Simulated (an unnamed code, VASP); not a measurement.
# BeH2: VASP beside the unnamed code, part 2 of 2

One calculation is typed for both programs; each brings its own data sets. How far apart do they land? The cell is generated by rule, not measured, and may not be a known phase. Of the first pair: The two relaxations start from unlike cells of this crystal (the structure described is the unnamed code's start), so only their ends are compared.

VASP 6.6.1 and the unnamed code.

So far: The starting structure; VASP: relaxation of cell and atoms, LDA; the unnamed code: relaxation of cell and atoms, LDA; Comparison; the unnamed code: zone-centre phonons, LDA, pair 2.

## (6) VASP: zone-centre phonons, LDA, pair 2

Level of this step: LDA; plane waves and PAW (Be, H); invented cell (VASP).

The same cell, functional (in two slightly different forms) and mesh now go to VASP, with its own data sets.

Input file INCAR:

```
SYSTEM = BeH2
PREC = Accurate
ENCUT = 600
EDIFF = 1E-08
NELM = 120
ISMEAR = 0
SIGMA = 0.01
LREAL = .FALSE.
ALGO = Normal
GGA = CA
NBANDS = 8
LORBIT = 11
LWAVE = .FALSE.
LCHARG = .FALSE.
ISIF = 2
IBRION = 8
LEPSILON = .TRUE.
LASPH = .TRUE.
GGA_COMPAT = .FALSE.
EFERMI = MIDGAP
KPAR = 2
```

Input file POSCAR:

```
BeH2
1.0
    2.2886762277      0.0000000000      0.0000000000
   -1.1443381138      1.9820517542      0.0000000000
    0.0000000000      0.0000000000      3.9169799331
Be H
1 2
Direct
    0.0000000000      0.0000000000      0.0000000000
    0.3333333333      0.6666666667      0.2245292520
    0.6666666667      0.3333333333      0.7754707480
```

Input file KPOINTS:

```
Automatic mesh
0
Gamma
12 12 8
0 0 0
```

PAW data sets: Be and H (LDA family, release 64).

Started as:

```console
> mpirun -np 2 vasp_std
```

Numbers of over 12 decimals in the logs are rounded to 6 here.

What it wrote:

```text
[... set-up lines as in an earlier step ...]
 entering main loop
       N       E                     dE             d eps       ncg     rms          rms(c)
DAV:   1    -0.564092236562E+01   -0.56409E+01   -0.22100E+03  2104   0.470E+02
DAV:   2    -0.116353689875E+02   -0.59944E+01   -0.58241E+01  2936   0.503E+01
DAV:   3    -0.116893192460E+02   -0.53950E-01   -0.53950E-01  2232   0.527E+00
DAV:   4    -0.116893458651E+02   -0.26619E-04   -0.26619E-04  3504   0.118E-01
[...]
DAV:  11    -0.111532062969E+02   -0.12620E-06   -0.46168E-07  2856   0.545E-03    0.131E-03
DAV:  12    -0.111532062858E+02    0.11029E-07   -0.71275E-08  2552   0.139E-03    0.244E-04
DAV:  13    -0.111532062857E+02    0.12272E-09   -0.30740E-09  1560   0.303E-04
   1 F= -.11153206E+02 E0= -.11153206E+02  d E =0.000000E+00
 Linear response reoptimize wavefunctions to high precision
DAV:   1    -0.111532062857E+02   -0.15007E-10   -0.81985E-11  2208   0.694E-05
 Linear response G [H, r] |phi>, progress :
  Direction:   1
       N       E                     dE             d eps       ncg     rms
[...]
force on displaced ion       2 direction 1 :  -4.051   0.000  -0.000
 Born effective charge ion    2 direction 1 :  -1.111  -0.000   0.000
 Linear response progress:
  Degree of freedom:   4/  4
       N       E                     dE             d eps       ncg     rms          rms(c)
RMM:   1    -0.174352439574E-01   -0.17435E-01   -0.94544E-03  4214   0.621E-01
RMM:   2    -0.169676896247E-01    0.46755E-03   -0.23028E-04  3249   0.107E-01    0.101E-01
RMM:   3    -0.171966910403E-01   -0.22900E-03    0.15936E-05  3399   0.297E-02    0.563E-02
RMM:   4    -0.177263495366E-01   -0.52966E-03    0.14533E-05  3373   0.297E-02    0.874E-03
RMM:   5    -0.178121835191E-01   -0.85834E-04   -0.10882E-05  3529   0.580E-03    0.813E-04
RMM:   6    -0.178123599647E-01   -0.17645E-06    0.12985E-07  3560   0.418E-04    0.347E-04
RMM:   7    -0.178135675850E-01   -0.12076E-05    0.16630E-07  3591   0.230E-04    0.505E-05
RMM:   8    -0.178136219198E-01   -0.54335E-07   -0.24747E-08  3641   0.274E-05    0.654E-06
RMM:   9    -0.178136127145E-01    0.92053E-08    0.63170E-09  3624   0.509E-06    0.394E-06
 first order change of Fermi-energy   0.87201E+00
 force on displaced ion       2 direction 3 :   0.000  -0.000  -6.146
 Born effective charge ion    2 direction 3 :  -0.000  -0.000  -0.300
 Born effective charges drift removed
 Linear response finished
```

Parts of OUTCAR (step 6):

```text
  Total        0.0111025      0.0111025      0.0064093      0.0000000      0.0000000      0.0000000
  in kB        1.0011087      1.0011087      0.5779196      0.0000000      0.0000000      0.0000000
  external PRESSURE =       0.8600457 kB  Pullay stress =       0.0000000 kB

 POSITION                                       TOTAL-FORCE (eV/Angst)
 -----------------------------------------------------------------------------------
      0.00000      0.00000      0.00000        -0.000000      0.000000      0.000000
     -0.00000      1.32137      0.87948        -0.000000      0.000000      0.002387
      1.14434      0.66068      3.03750         0.000000     -0.000000     -0.002387
 -----------------------------------------------------------------------------------
    total drift:                                0.000000     -0.000000     -0.000000

 MACROSCOPIC STATIC DIELECTRIC TENSOR (including local field effects in DFT)
 ------------------------------------------------------
           6.932736     0.000000     0.000000
           0.000000     6.932736     0.000000
          -0.000000     0.000000     3.818738
 ------------------------------------------------------

 MACROSCOPIC STATIC DIELECTRIC TENSOR IONIC CONTRIBUTION
 ------------------------------------------------------
          14.099165     0.000000    -0.000000
           0.000000    14.099165     0.000000
          -0.000000     0.000000     0.351303
 ------------------------------------------------------

[... 2 further parts left out ...]
```

## (7) Differences

What differs besides the data sets and the points named for the pairs above, as far as they apply: fixed occupations in the unnamed code, narrow Gaussian smearing in VASP; VASP's run holds the zone centre alone; the cutoff is 360 eV in the unnamed code and 600 eV in VASP; the unnamed code's log warns that its cutoff lies below the recommended one. Total energies have different zeros and are not compared.

Compared:

```
                                     quantity  unnamed   VASP  difference
                                        ε∞ xx    6.86    6.93     -1.08 %
                                        ε∞ yy    6.86    6.93     -1.08 %
                                        ε∞ zz    3.82    3.82     -0.06 %
Born charge of Be1 (mean of the diagonal) (e)    1.68    1.68        0.00
 Born charge of H2 (mean of the diagonal) (e)   -0.84   -0.84        0.00
                   optical mode 1 to 2 (cm⁻¹)   763.8   769.8     -0.78 %
                   optical mode 3 to 4 (cm⁻¹)  1304.7  1310.7     -0.46 %
                        optical mode 5 (cm⁻¹)  1310.1  1314.5     -0.33 %
                        optical mode 6 (cm⁻¹)  1380.1  1388.7     -0.62 %
```

Modes are paired by rising frequency, not by their patterns, so a pair may set unlike modes beside each other; they are those without the splitting of longitudinal modes.

## (8) the unnamed code: zone-centre phonons, LDA, pair 3

Second derivatives magnify differences that forces hide, and they need a tight electronic threshold.

The cell is taken from a series of runs on this material, whose earlier steps may have relaxed, scaled, displaced or heated it; both programs get it as it stands.

Input file input.yaml:

```yaml
crystal:
  lattice:
    - [2.2886762277, 0.0, 0.0]
    - [-1.1443381138, 1.9820517542, 0.0]
    - [0.0, 0.0, 3.9169799331]
  atoms:
    - { symbol: Be, position: [0.0, 0.0, 0.0] }
    - { symbol: H, position: [0.3333333333, 0.6666666667, 0.224529252] }
    - { symbol: H, position: [0.6666666667, 0.3333333333, 0.775470748] }
kpoints:
  mp_grid: { grid: [12, 12, 8] }
hamiltonian:
  xc: lda
scf:
  occupations: { method: fixed }
output:
  eigenvalues: true
phonons:
  method: dfpt
  dielectric: true
  rigid_motions: translations
```

Started as:

```console
> dft run input.yaml --threads 8 --pin off --max-ram 14336MiB --backend cpu --events-out ev --progress --plain --runs-dir out
```

What it wrote:

```text
[...]
Crystal: 3 atoms, lattice volume = 17.768 Å³
Basis set: ecut = 420 eV, 337 PW (Γ), exchange–correlation on 32×32×54 points (8 copies of the dense FFT grid, shifted against one another)
Bands: 6, of which v1, the nominal top of the filled ones, is band 2 counted from 1 (1 counted from 0)
Symmetry: 12 space group operations
k-points: 320 of 1152 (irreducible under 2 space group operations, time reversal used)
[...]
optical modes at Γ + LO–TO along q̂ = [1.0000, 0.0000, 0.0000]:
      ω (cm⁻¹)  modes    IR ((D/Å)²/amu)
[...]
optical modes at Γ + LO–TO along q̂ = [0.0000, 1.0000, 0.0000]:
      ω (cm⁻¹)  modes    IR ((D/Å)²/amu)
[...]
optical modes at Γ + LO–TO along q̂ = [0.0000, 0.0000, 1.0000]:
      ω (cm⁻¹)  modes    IR ((D/Å)²/amu)
        765.15      2           138.0587
       1306.66      2             0.0000
       1369.87      1             5.0092
       1382.70      1             0.0000
[key lines of the parts left out:]
SCF converged after 6 iterations
Free energy (F): -119.427159 eV
Fermi energy:    1.587908 eV
```

Run time: 7.3 s. Hardware: 8 threads of Arm Neoverse V1, shared host; peak memory 0.48 GiB.

## (9) VASP: zone-centre phonons, LDA, pair 3

The same cell, functional (in two slightly different forms) and mesh now go to VASP, with its own data sets.

INCAR is that of step 6.

POSCAR is that of step 6.

KPOINTS is that of step 6.

Started as:

```console
> mpirun -np 2 vasp_std
```

What it wrote:

```text
[... set-up lines as in an earlier step ...]
 entering main loop
       N       E                     dE             d eps       ncg     rms          rms(c)
[... 13 cycles as in an earlier step ...]
   1 F= -.11153206E+02 E0= -.11153206E+02  d E =0.000000E+00
 Linear response reoptimize wavefunctions to high precision
[... 1 cycle as in an earlier step ...]
 Linear response G [H, r] |phi>, progress :
  Direction:   1
       N       E                     dE             d eps       ncg     rms
[... 5 cycles as in an earlier step ...]
 Linear response G [H, r] |phi>, progress :
  Direction:   2
       N       E                     dE             d eps       ncg     rms
[... 5 cycles as in an earlier step ...]
 Linear response G [H, r] |phi>, progress :
  Direction:   3
       N       E                     dE             d eps       ncg     rms
[... 7 cycles as in an earlier step ...]
 Linear response to external field (no local field effect), progress :
  Direction:   1
       N       E                     dE             d eps       ncg     rms          rms(c)
[... 4 cycles as in an earlier step ...]
[...]
force on displaced ion       1 direction 1 :  -3.563   0.000   0.000
 Born effective charge ion    1 direction 1 :   2.221   0.000   0.000
 Linear response progress:
  Degree of freedom:   2/  4
       N       E                     dE             d eps       ncg     rms          rms(c)
[... 10 cycles as in an earlier step ...]
 first order change of Fermi-energy   0.16737E-04
 force on displaced ion       1 direction 3 :   0.000   0.000 -10.402
 Born effective charge ion    1 direction 3 :  -0.000  -0.000   0.599
 Linear response progress:
  Degree of freedom:   3/  4
       N       E                     dE             d eps       ncg     rms          rms(c)
[... 9 cycles as in an earlier step ...]
 first order change of Fermi-energy   0.19371E-04
 force on displaced ion       2 direction 1 :  -4.051   0.000  -0.000
 Born effective charge ion    2 direction 1 :  -1.111  -0.000   0.000
 Linear response progress:
  Degree of freedom:   4/  4
       N       E                     dE             d eps       ncg     rms          rms(c)
[... 9 cycles as in an earlier step ...]
 first order change of Fermi-energy   0.87201E+00
 force on displaced ion       2 direction 3 :   0.000  -0.000  -6.146
 Born effective charge ion    2 direction 3 :  -0.000  -0.000  -0.300
 Born effective charges drift removed
 Linear response finished
```

Hardware: 2 MPI ranks of AMD EPYC 9R45 (Zen 5), shared host.

Parts of OUTCAR (step 9):

```text
[... 6 parts as in an earlier step ...]
```

## (10) Differences

What differs besides the data sets and the points named for the pairs above, as far as they apply: VASP's response is taken on the typed mesh, the unnamed code refines its own for the field response alone. Total energies have different zeros and are not compared.

Compared:

```
                                     quantity  unnamed   VASP  difference
                                        ε∞ xx    6.92    6.93     -0.22 %
                                        ε∞ yy    6.92    6.93     -0.22 %
                                        ε∞ zz    3.81    3.82     -0.13 %
Born charge of Be1 (mean of the diagonal) (e)    1.68    1.68        0.00
 Born charge of H2 (mean of the diagonal) (e)   -0.84   -0.84        0.00
                   optical mode 1 to 2 (cm⁻¹)   765.1   769.8     -0.61 %
                   optical mode 3 to 4 (cm⁻¹)  1306.7  1310.7     -0.31 %
                        optical mode 5 (cm⁻¹)  1311.1  1314.5     -0.26 %
                        optical mode 6 (cm⁻¹)  1382.7  1388.7     -0.43 %
```

Modes are paired by rising frequency, not by their patterns, so a pair may set unlike modes beside each other; they are those without the splitting of longitudinal modes.

## (11) Summary of results

* difference in volume (relaxation of cell and atoms, LDA): -1.0 %
* r.m.s. difference of the optical zone-centre modes, each program's sorted by frequency (zone-centre phonons, LDA, pair 2): 6.3 cm⁻¹
* difference in ε∞ xx (zone-centre phonons, LDA, pair 2): -1.1 %
* r.m.s. difference of the optical zone-centre modes, each program's sorted by frequency (zone-centre phonons, LDA, pair 3): 4.5 cm⁻¹
* difference in optical mode 1 to 2 (zone-centre phonons, LDA, pair 3): -0.6 %

In words: The difference in volume is -1.0 % (relaxation of cell and atoms, LDA), within the 1.2 % picked in this series as the mark of a large difference, as far as the stopping tolerances let one tell. Among the rows given in per cent, the largest difference of the zone-centre phonons, LDA, pair 2 pair is in ε∞ xx, -1.1 %. Among the rows given in per cent, the largest difference of the zone-centre phonons, LDA, pair 3 pair is in optical mode 1 to 2, -0.6 %. Pairs 2 and 3 hold one cell, so they aren't independent. 2 further pairs of this series are not shown here. Such differences can come from data sets, numerical settings and the points named under the comparisons, not from the functional's error against experiment.

[Lines on the potential files, build, host, timing and source positions are cut from VASP's logs without a mark.]

[Logs are printed without paths, hosts, clocks, repeated set-up lines and the standing remarks that a program may print on its own settings, such as how far it seeks lower states.]

[Hosts, paths, dates, database ids (printed as entryN), source tags and the programs' standing remarks are cut or masked in the printed files.]

[VASP runs that did not converge can be left out without a line of their own.]
